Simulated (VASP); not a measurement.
```xyz
8
Lattice="5.3124 0.0000 0.0000 0.0000 5.3124 0.0000 0.0000 0.0000 5.3124" Properties=species:S:1:pos:R:3 pbc="T T T"
Nb     1.3281     0.0000     2.6562
Nb     2.6562     1.3281     0.0000
Nb     2.6562     3.9843     0.0000
Nb     3.9843     0.0000     2.6562
Nb     0.0000     2.6562     3.9843
Nb     0.0000     2.6562     1.3281
Sn     2.6562     2.6562     2.6562
Sn     0.0000     0.0000     0.0000
```

Calculation: PBE GGA, VASP's PBE PAW potentials (set 64) (plane waves; VASP 6.6.1). Numerical set-up: 480 eV cut-off, 8×8×8 Γ-centred mesh, first-order Methfessel-Paxton smearing of 0.10 eV, potentials Nb_sv Sn_d.

Each row applies one change to this cell, which was relaxed at other settings and keeps the small stress of the first row; at a fixed cut-off the stress holds a Pulay part, so it need not integrate to ΔE exactly. Stress is in GPa, positive when the cell is compressed.

```
change                                                          ΔE (meV/atom)    σxx    σyy    σzz  largest shear component, with its sign (GPa)  largest force (eV/Å)
--------------------------------------------------------------  -------------  -----  -----  -----  --------------------------------------------  --------------------
none                                                                      0.0   0.32   0.32   0.32                                          0.00                 0.000
biaxial strain of +0.5 % in the xy plane with the ions relaxed           -0.2  -1.00  -1.00  -1.88                                          0.00                 0.003
biaxial strain of +1.0 % in the xy plane with the ions relaxed            1.6  -2.67  -2.67  -3.10                                          0.00                 0.001
biaxial strain of -1.0 % in the xy plane with the ions relaxed            4.0   3.60   3.60   4.09                                          0.00                 0.003
biaxial strain of +1.5 % in the xy plane with the ions relaxed            5.5  -4.32  -4.32  -4.12                                          0.00                 0.001
biaxial strain of -1.5 % in the xy plane with the ions relaxed            9.5   5.78   5.78   5.36                                          0.00                 0.001
biaxial strain of +2.0 % in the xy plane with the ions relaxed           11.3  -5.91  -5.91  -5.04                                          0.00                 0.002
biaxial strain of -2.0 % in the xy plane with the ions relaxed            ___    ___    ___    ___                                           ___                   ___
biaxial strain of +2.5 % in the xy plane with the ions relaxed           19.1  -7.41  -7.41  -5.91                                          0.00                 0.004
biaxial strain of -2.5 % in the xy plane with the ions relaxed           28.5  10.60  10.60   7.89                                          0.00                 0.002
biaxial strain of +3.0 % in the xy plane with the ions relaxed            ___    ___    ___    ___                                           ___                   ___
biaxial strain of -3.0 % in the xy plane with the ions relaxed           42.2  13.24  13.24   9.21                                          0.00                 0.002
```

Question: Complete the blanks.

Answer: 
- biaxial strain of +3.0 % in the xy plane with the ions relaxed, ΔE (meV/atom): 28.7
- biaxial strain of +3.0 % in the xy plane with the ions relaxed, σxx: -8.84
- biaxial strain of +3.0 % in the xy plane with the ions relaxed, σyy: -8.84
- biaxial strain of +3.0 % in the xy plane with the ions relaxed, σzz: -6.72
- biaxial strain of +3.0 % in the xy plane with the ions relaxed, largest shear component, with its sign (GPa): 0.00
- biaxial strain of +3.0 % in the xy plane with the ions relaxed, largest force (eV/Å): 0.003
- biaxial strain of -2.0 % in the xy plane with the ions relaxed, ΔE (meV/atom): 17.6
- biaxial strain of -2.0 % in the xy plane with the ions relaxed, σxx: 8.12
- biaxial strain of -2.0 % in the xy plane with the ions relaxed, σyy: 8.12
- biaxial strain of -2.0 % in the xy plane with the ions relaxed, σzz: 6.62
- biaxial strain of -2.0 % in the xy plane with the ions relaxed, largest shear component, with its sign (GPa): 0.00
- biaxial strain of -2.0 % in the xy plane with the ions relaxed, largest force (eV/Å): 0.001

Failed runs are left out, and for metals the shear rows, which the mesh's noise covers.

The compound is Nb3Sn in the A15 structure. The first row is the ideal cubic cell, held there by symmetry. At strains up to 1 % σzz changes more than σxx, so at these settings the cubic cell is unstable to a tetragonal distortion once the ions relax; real Nb3Sn also turns tetragonal at low temperature.
